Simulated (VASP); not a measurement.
Method: PBE GGA with D3 dispersion (zero damping), VASP's PBE PAW potentials (set 64) (plane waves; VASP).

The input files of a VASP run:

KPOINTS:
```
K-points
0
Gamma
  9 9 9
0 0 0
```

File POSCAR:
```
Yb
3.7463520
  0.0000000000   0.7071068126   0.7071068126
  0.7071068126   0.0000000000   0.7071068126
  0.7071068126   0.7071068126   0.0000000000
Yb
1
Cart
  0.0000000000   0.0000000000   0.0000000000
```

INCAR:
```
# general
SYSTEM  = Yb
PREC    = Accurate
ENCUT   = 520
LREAL   = F   # projection in real space or not
LASPH   = T   # aspherical one-centre terms

# electronic loop
EDIFF   = 1E-7   # SCF stop (eV)
NELM    = 100   # most electronic steps
ALGO    = Normal
LMAXMIX = 6

# smearing
ISMEAR  = 0   # Gaussian
SIGMA   = 0.05   # width (eV)

# functional
GGA     = PE   # PBE
IVDW    = 11

# ions
ISIF    = 2   # forces and stress, cell fixed

# output
LWAVE   = F
LCHARG  = F
```

POTCAR, in this order: Yb_2 (PBE.64 set). Program: vasp_std.

Output

**OUTCAR**
```
 ion  position               nearest neighbor table
   1  0.000  0.000  0.000-
  LATTYP: Found a face centered cubic cell.
 ALAT       =     5.2981420432
 Subroutine PRICEL returns:
 Original cell was already a primitive cell.
 Subroutine GETGRP returns: Found 48 space group operations
The static configuration has the point symmetry O_h .
The dynamic configuration has the point symmetry O_h .
 Subroutine INISYM returns: Found 48 space group operations
 Subroutine IBZKPT returns following result:
 Found     35 irreducible k-points:

 Following reciprocal coordinates:
            Coordinates               Weight
  0.000000  0.000000  0.000000      1.000000
  0.111111  0.000000  0.000000      8.000000
  0.222222  0.000000  0.000000      8.000000
  0.333333  0.000000  0.000000      8.000000
  0.444444  0.000000  0.000000      8.000000
  0.111111  0.111111  0.000000      6.000000
  0.222222  0.111111  0.000000     24.000000
  0.333333  0.111111  0.000000     24.000000
  0.444444  0.111111  0.000000     24.000000
 -0.444444  0.111111  0.000000     24.000000
 -0.333333  0.111111  0.000000     24.000000
 -0.222222  0.111111  0.000000     24.000000
 -0.111111  0.111111  0.000000     12.000000
  0.222222  0.222222  0.000000      6.000000
  0.333333  0.222222  0.000000     24.000000
  0.444444  0.222222  0.000000     24.000000
 -0.444444  0.222222  0.000000     24.000000
 -0.333333  0.222222  0.000000     24.000000
 -0.222222  0.222222  0.000000     12.000000
  0.333333  0.333333  0.000000      6.000000
  0.444444  0.333333  0.000000     24.000000
 -0.444444  0.333333  0.000000     24.000000
 -0.333333  0.333333  0.000000     12.000000
  0.444444  0.444444  0.000000      6.000000
 -0.444444  0.444444  0.000000     12.000000
  0.333333  0.222222  0.111111     24.000000
  0.444444  0.222222  0.111111     48.000000
 -0.444444  0.222222  0.111111     48.000000
  0.444444  0.333333  0.111111     24.000000
 -0.444444  0.333333  0.111111     48.000000
 -0.333333  0.333333  0.111111     48.000000
 -0.222222  0.333333  0.111111     24.000000
 -0.444444  0.444444  0.111111     24.000000
 -0.333333  0.444444  0.111111     24.000000
 -0.333333  0.444444  0.222222     24.000000
   k-points           NKPTS =     35   k-points in BZ     NKDIM =     35   number of bands    NBANDS=      8
   number of dos      NEDOS =    301   number of ions     NIONS =      1
   total plane-waves  NPLWV =  21952
   dimension x,y,z NGX =    28 NGY =   28 NGZ =   28
   dimension x,y,z NGXF=    56 NGYF=   56 NGZF=   56
   ions per type =               1
   PREC   = accura    normal or accurate (medium, high low for compatibility)
   ISTART =      0    job   : 0-new  1-cont  2-samecut
   ICHARG =      2    charge: 1-file 2-atom 10-const
   ISPIN  =      1    spin polarized calculation?
   LNONCOLLINEAR =      F non collinear calculations
   LSORBIT =      F    spin-orbit coupling
   INIWAV =      1    electr: 0-lowe 1-rand  2-diag
   ENCUT  =  520.0 eV  38.22 Ry    6.18 a.u.   6.97  6.97  6.97*2*pi/ulx,y,z
   NELM   =    100;   NELMIN=  2; NELMDL= -5     # of ELM steps
   EDIFF  = 0.1E-06   stopping-criterion for ELM
   LREAL  =      F    real-space projection
   NLSPLINE    = F    spline interpolate recip. space projectors
   LMAXMIX     =    6 max onsite mixed and CHGCAR
   VOSKOWN=      0    Vosko Wilk Nusair interpolation
   EDIFFG = 0.1E-05   stopping-criterion for IOM
   NSW    =      0    number of steps for IOM
   NBLOCK =      1;   KBLOCK =      1    inner block; outer block
   IBRION =     -1    ionic relax: 0-MD 1-quasi-New 2-CG
   NFREE  =      0    steps in history (QN), initial steepest desc. (CG)
...
```

OSZICAR:
```
       N       E                     dE             d eps       ncg     rms          rms(c)
DAV:   1     0.309931156807E+01    0.30993E+01   -0.43721E+03   576   0.871E+02
DAV:   2    -0.141240411665E+01   -0.45117E+01   -0.44139E+01   704   0.507E+01
DAV:   3    -0.143841638404E+01   -0.26012E-01   -0.26012E-01   728   0.450E+00
DAV:   4    -0.143849384795E+01   -0.77464E-04   -0.77464E-04   848   0.194E-01
DAV:   5    -0.143849387387E+01   -0.25922E-07   -0.26038E-07   688   0.383E-03    0.837E+00
DAV:   6    -0.144741211923E+01   -0.89182E-02   -0.10312E-03   688   0.298E-01    0.501E+00
DAV:   7    -0.145268315986E+01   -0.52710E-02   -0.22003E-03   664   0.460E-01    0.455E-02
DAV:   8    -0.145268414133E+01   -0.98147E-06   -0.40521E-05   624   0.636E-02    0.158E-02
DAV:   9    -0.145268536801E+01   -0.12267E-05   -0.62902E-06   728   0.249E-02    0.297E-03
DAV:  10    -0.145268468331E+01    0.68470E-06   -0.16078E-06   624   0.102E-02    0.276E-03
DAV:  11    -0.145268475162E+01   -0.68311E-07   -0.76707E-08   456   0.247E-03
   1 F= -.17179397E+01 E0= -.17179371E+01  d E =-.503909E-05
```

### OUTCAR
```
------------------------ aborting loop because EDIFF is reached ----------------------------------------
 Edisp (eV)   -0.26525
  FORCE on cell =-STRESS in cart. coord.  units (eV):
  Direction    XX          YY          ZZ          XY          YZ          ZX
  --------------------------------------------------------------------------------------
  Total       0.05069     0.05069     0.05069     0.00000    -0.00000     0.00000
  in kB       2.18428     2.18428     2.18428     0.00000    -0.00000     0.00000
  external pressure =        2.18 kB  Pullay stress =        0.00 kB
  volume of cell :       37.18
      direct lattice vectors                 reciprocal lattice vectors
     0.000000000  2.649071022  2.649071022    -0.188745411  0.188745411  0.188745411
     2.649071022  0.000000000  2.649071022     0.188745411 -0.188745411  0.188745411
     2.649071022  2.649071022  0.000000000     0.188745411  0.188745411 -0.188745411
 POSITION                                       TOTAL-FORCE (eV/Angst)
 -----------------------------------------------------------------------------------
      0.00000      0.00000      0.00000         0.000000      0.000000      0.000000
 -----------------------------------------------------------------------------------
    total drift:                               -0.000000     -0.000000     -0.000000
  FREE ENERGIE OF THE ION-ELECTRON SYSTEM (eV)
  ---------------------------------------------------
  free  energy   TOTEN  =        -1.7179396588 eV

  energy  without entropy=       -1.7179346197  energy(sigma->0) =       -1.71793714
```
(Selected blocks of OUTCAR.)

The 4f electrons are frozen in the core of the lanthanide potential, so the 4f levels are missing from the bands. Yb metal is divalent with a filled 4f shell, so no 4f moment is lost.

The crystal is elemental Yb in the fcc structure. It was relaxed first, which changed the volume by -10 %.
